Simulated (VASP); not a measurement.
An input for the unnamed code (written as the equivalent of a VASP run, and not itself run):

Unnamed-code input:
```yaml
crystal:
  lattice:
    - [1.6435200, -2.8466600, 0.0000000]
    - [1.6435200, 2.8466600, 0.0000000]
    - [0.0000000, 0.0000000, 5.3350400]
  atoms:
    - { symbol: Mg, position: [0.3256530, 0.6631230, 0.2501450] }
    - { symbol: Mg, position: [0.6743470, 0.3368770, 0.7498550] }
kpoints:
  mp_grid: { grid: [12, 12, 6] }
hamiltonian:
  xc: pbe
  pseudopotentials: { kind: paw }
scf:
  occupations: { method: fermi_dirac, width: 0.1 }
  max_iter: 100
output: { forces: true, stress: true, eigenvalues: true }
```

Task: Translate this input to VASP (INCAR, KPOINTS, POSCAR, choice of POTCAR).

Result: Several could match; the one computed here: 
### INCAR
```
ALGO = Normal
EDIFF = 1E-6
ENCUT = 300
GGA = PE
ISIF = 2
ISMEAR = -1
LASPH = .TRUE.
LCHARG = .FALSE.
LREAL = .FALSE.
LWAVE = .FALSE.
NELM = 100
PREC = Accurate
SIGMA = 0.1
SYSTEM = Mg
```

### POSCAR
```
Mg
1
    1.6435200000    -2.8466600000     0.0000000000
    1.6435200000     2.8466600000     0.0000000000
    0.0000000000     0.0000000000     5.3350400000
Mg
2
Direct
  0.3256530000   0.6631230000   0.2501450000
  0.6743470000   0.3368770000   0.7498550000
```

KPOINTS:
```
Automatic mesh
0
G
12 12 6
```

POTCAR, in this order: Mg (PBE.64 set). Program: vasp_std.

What does not carry over: each code has its own PAW files, so the cut-off isn't converted (ENCUT is set for VASP's; basis.ecutwfc is left out, and the unnamed code then takes the one that its files recommend); the unnamed code stops its SCF on the density residual and VASP on the energy change (EDIFF).

The structure is a typed Mg crystal (P6_3/mmc). The cell was not relaxed at this level, atoms are displaced from their ideal sites.
